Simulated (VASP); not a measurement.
Consider the following.

```yaml
crystal:
  lattice:
    - [0.00000, 2.67870, 2.67870]
    - [2.67870, 0.00000, 2.67870]
    - [2.67870, 2.67870, 0.00000]
  atoms:
    - { symbol: Co, position: [0.00000, 0.00000, 0.00000] }
    - { symbol: Si, position: [0.25000, 0.25000, 0.25000] }
    - { symbol: Si, position: [0.75000, 0.75000, 0.75000] }
```

All values below come from PBE GGA, VASP's PBE PAW potentials (set 64) (plane waves; VASP). Settings: 480 eV cut-off, 14×14×14 Γ-centred mesh, first-order Methfessel-Paxton smearing of 0.10 eV, potentials Co Si.

Each row applies one change to this cell, which was relaxed at other settings and keeps the small stress of the first row; at a fixed cut-off the stress holds a Pulay part, so it need not integrate to ΔE exactly. Stress is in GPa, positive when the cell is compressed.

| change | ΔE (meV/atom) | σxx | σyy | σzz | largest shear component, with its sign (GPa) | largest force (eV/Å) |
|---|---|---|---|---|---|---|
| none | 0.0 | 0.09 | 0.09 | 0.09 | 0.00 | 0.000 |
| isotropic strain of +0.5 % | 1.5 | -2.51 | -2.51 | -2.51 | 0.00 | 0.000 |
| isotropic strain of -0.5 % | 1.8 | 2.87 | 2.87 | 2.87 | 0.00 | 0.000 |
| isotropic strain of +1.0 % | 6.0 | -4.92 | -4.92 | -4.92 | 0.00 | 0.000 |
| isotropic strain of -1.0 % | 7.0 | 5.87 | 5.87 | 5.87 | 0.00 | 0.000 |
| isotropic strain of +1.5 % | 13.4 | -7.15 | -7.15 | -7.15 | 0.00 | 0.000 |
| isotropic strain of -1.5 % | 15.7 | 9.12 | 9.12 | 9.12 | 0.00 | 0.000 |
| isotropic strain of +2.0 % | 23.5 | -9.20 | -9.20 | -9.20 | 0.00 | 0.000 |
| isotropic strain of -2.0 % | ___ | ___ | ___ | ___ | ___ | ___ |
| isotropic strain of +2.5 % | ___ | ___ | ___ | ___ | ___ | ___ |
| isotropic strain of -2.5 % | 44.8 | 16.30 | 16.30 | 16.30 | 0.00 | 0.000 |
| isotropic strain of +3.0 % | 51.4 | -12.82 | -12.82 | -12.82 | 0.00 | 0.000 |
| isotropic strain of -3.0 % | 65.6 | 20.29 | 20.29 | 20.29 | 0.00 | 0.000 |

Problem. Fill in the missing entries.

Solution. 
- isotropic strain of +2.5 %, ΔE (meV/atom): 36.3
- isotropic strain of +2.5 %, σxx: -11.11
- isotropic strain of +2.5 %, σyy: -11.11
- isotropic strain of +2.5 %, σzz: -11.11
- isotropic strain of +2.5 %, largest shear component, with its sign (GPa): 0.00
- isotropic strain of +2.5 %, largest force (eV/Å): 0.000
- isotropic strain of -2.0 %, ΔE (meV/atom): 28.3
- isotropic strain of -2.0 %, σxx: 12.59
- isotropic strain of -2.0 %, σyy: 12.59
- isotropic strain of -2.0 %, σzz: 12.59
- isotropic strain of -2.0 %, largest shear component, with its sign (GPa): 0.00
- isotropic strain of -2.0 %, largest force (eV/Å): 0.000

Failed runs are left out, and for metals the shear rows, which the mesh's noise covers.

The compound is CoSi2 in the fluorite structure. The run is not spin-polarised, so no magnetic state was tried. The electron count is odd and the run is not spin-polarised, which forces a metal.
